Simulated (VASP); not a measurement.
Computed with PBE GGA, VASP's PBE PAW potentials (set 64) (plane waves; VASP).

VASP input:

**INCAR**
```
! general
SYSTEM      =  Ga32As31O
PREC        =  Normal
ENCUT       =  400   ! plane-wave cut-off (eV)
LREAL       =  Auto   ! projection in real space or not
LASPH       =  .TRUE.
ISYM        =  0
NELECT      =  259.0

! electronic loop
EDIFF       =  1E-6
NELM        =  100
NELMIN      =  4
ALGO        =  Fast   ! Davidson, then RMM-DIIS
LMAXMIX     =  4   ! l cut-off of mixed one-centre charges

! smearing
ISMEAR      =  0   ! Gaussian
SIGMA       =  0.05

! functional
GGA         =  PE   ! PBE

! spin
ISPIN       =  2   ! spin-polarised
MAGMOM      =  64*0.0156
NUPDOWN     =  1

! output
LWAVE       =  .TRUE.
LCHARG      =  .FALSE.
LORBIT      =  11

! other
LHYPERFINE  =  .TRUE.
```

File KPOINTS:
```
Automatic mesh
0
Gamma
1 1 1
0 0 0
```

**POSCAR**
```
Ga32As31O
1
   11.5222104216     0.0000000000     0.0000000000
    0.0000000000    11.5222104216     0.0000000000
    0.0000000000     0.0000000000    11.5222104216
Ga As O
32 31 1
Direct
  0.5004037803   0.0026350207   0.0025251780
  0.7495203804   0.2501409459   0.0011659012
  0.7495395897   0.0011354112   0.2500840073
  0.0002725597   0.9998034512   0.9998096213
  0.2524374964   0.2504112335   0.0025075192
  0.5001212386   0.4996423122   0.0010476907
  0.7495979392   0.7474866157   0.0023197897
  0.2523567285   0.0024696133   0.2503980962
  0.5151847663   0.2655428474   0.2656821978
  0.7340638671   0.4843359674   0.2650750617
  0.5000163469   0.0010543670   0.4995830440
  0.7335874314   0.2646780148   0.4841426028
  0.7496287167   0.0023035959   0.7475668478
  0.9974041788   0.4995879599   0.0023470526
  0.2497599537   0.7503922123   0.9997983667
  0.9986835448   0.2504342940   0.2504403983
  0.2509591137   0.4996292172   0.2500931029
  0.5003959718   0.7489654805   0.2503206919
  0.9974143006   0.0024352676   0.4995839637
  0.2510137607   0.2502084326   0.4996330627
  0.5144134569   0.4845034811   0.4845404981
  0.7494996396   0.7485779969   0.4995056624
  0.2497478333   0.9998584022   0.7503081356
  0.5003413379   0.2505460097   0.7488048091
  0.7494852965   0.4993748884   0.7483893567
  0.9973529555   0.7474954277   0.2504250356
  0.9983744987   0.4993371810   0.4995534099
  0.2522245673   0.7475022381   0.4996328321
  0.9973195454   0.2505012826   0.7473488534
  0.2521566096   0.4997222540   0.7476243619
  0.5004008154   0.7474791148   0.7474261971
  0.0001570935   0.7501682414   0.7502296767
  0.6242703038   0.1304273911   0.1304484241
  0.8696781689   0.3753692788   0.1301035827
  0.8696924081   0.1300353751   0.3752503820
  0.1252325827   0.1255520408   0.1255424050
  0.3801433892   0.3745986586   0.1302278447
  0.6251645807   0.6198449597   0.1299999032
  0.8744697487   0.8747280082   0.1253678496
  0.3801121273   0.1302506344   0.3745097345
  0.8693333668   0.6193651030   0.3742399359
  0.6250070443   0.1298199610   0.6199636763
  0.8690302633   0.3738936034   0.6191172217
  0.8745179029   0.1254293070   0.8747722994
  0.1246273200   0.6245765201   0.1253588481
  0.3754903763   0.8753716376   0.1254636756
  0.1250254171   0.3749931413   0.3749876454
  0.3797960156   0.6199834167   0.3750100356
  0.6249986266   0.8751075852   0.3749909578
  0.1246787928   0.1253996697   0.6245689215
  0.3797828422   0.3754826397   0.6199051168
  0.6241669151   0.6194962708   0.6194874901
  0.8745035475   0.8750907914   0.6244966994
  0.3754804152   0.1255392550   0.8753117381
  0.6249868453   0.3749874210   0.8751806804
  0.8744340986   0.6244309416   0.8750306335
  0.1249210327   0.8750008059   0.3750368155
  0.1249516832   0.6244520298   0.6244948100
  0.3753025011   0.8747079605   0.6245716793
  0.1248930534   0.3749423530   0.8750233009
  0.3753790352   0.6246066435   0.8747379109
  0.6249681878   0.8750066062   0.8750628790
  0.1250027397   0.8750221526   0.8750308507
  0.6236543533   0.3739310586   0.3748130270
```

POTCAR, in this order: Ga As O (PBE.64 set). Program: vasp_gam. Read from the step before: WAVECAR.

### Question
What will the output report for the largest plane-wave count and the FFT grid (NGX, NGY, NGZ)?

### Answer

```
Property                                      Result
--------------------------------------  ------------
largest plane-wave count                       13913
FFT grid (NGX, NGY, NGZ)                56 × 56 × 56
```

The cell is a supercell with a defect, built from GaAs (zinc blende): O_As, charge -2. The plane-wave count is that of vasp_gam, which keeps only about half of the plane waves within the cut-off, since the coefficients at G and -G are complex conjugates at Γ.
